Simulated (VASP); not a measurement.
VASP runs on Br (space group Cmce) share one base input (PBE GGA, plane waves, VASP's PBE PAW potentials (set 64)) and change the settings named in each case.

File KPOINTS:
```
Regular mesh
0
Gamma
3 3 2
```

File POSCAR:
```
Br
1
    2.2550080000    -3.3573440000     0.0000000000
    2.2550080000     3.3573440000     0.0000000000
    0.0000000000     0.0000000000     8.7784240000
Br
4
Direct
  0.8610000000   0.8610000000   0.8890000000
  0.6390000000   0.6390000000   0.3890000000
  0.3610000000   0.3610000000   0.6110000000
  0.1390000000   0.1390000000   0.1110000000
```

**INCAR**
```
SYSTEM = Br
PREC = Accurate
ENCUT = 300
EDIFF = 1E-6
NELM = 100
ALGO = Normal
LREAL = .FALSE.
LASPH = .TRUE.
ISMEAR = -1
SIGMA = 0.02
GGA = PE
LMAXMIX = 4
LWAVE = .FALSE.
LCHARG = .FALSE.
ISIF = 2
```

POTCAR, in this order: Br (PBE.64 set). Program: vasp_std.

```
change                                                                                                                                      E(σ→0) (eV/atom)  pressure (GPa)  largest force (eV/Å)
------------------------------------------------------------------------------------------------------------------------------------------  ----------------  --------------  --------------------
base run                                                                                                                                             -1.6028            1.25                 0.541
GGA = PS                                                                                                                                             -1.8031           -0.55                 0.429
GGA_COMPAT = .FALSE., LNONCOLLINEAR = .TRUE., LSORBIT = .TRUE., MAGMOM = 0.0 0.0 0.0 0.0 0.0 0.0 0.0 0.0 0.0 0.0 0.0 0.0, program vasp_ncl           -1.6347      (withheld)            (withheld)
KPOINTS 2×2×1 Γ-centred mesh                                                                                                                         -1.6179            1.16                 0.648
```

**Question.** Complete the blanks.

**Answer.** 
- GGA_COMPAT = .FALSE., LNONCOLLINEAR = .TRUE., LSORBIT = .TRUE., MAGMOM = 0.0 0.0 0.0 0.0 0.0 0.0 0.0 0.0 0.0 0.0 0.0 0.0, program vasp_ncl, pressure (GPa): 1.35
- GGA_COMPAT = .FALSE., LNONCOLLINEAR = .TRUE., LSORBIT = .TRUE., MAGMOM = 0.0 0.0 0.0 0.0 0.0 0.0 0.0 0.0 0.0 0.0 0.0 0.0, program vasp_ncl, largest force (eV/Å): 0.585

Energies of different potentials or functionals have different zeros.

Left out are runs that ran out of time, are held back, or changed the cell or the kind of run, fixed moments of cells without a moment, rows past the twelfth, gaps on odd meshes, pressures of charged cells and columns that move by less than the noise.

The structure is a typed Br crystal (Cmce). The cell was not relaxed at this level, forces remain on its atoms, its lattice was scaled by up to 2.5 %.
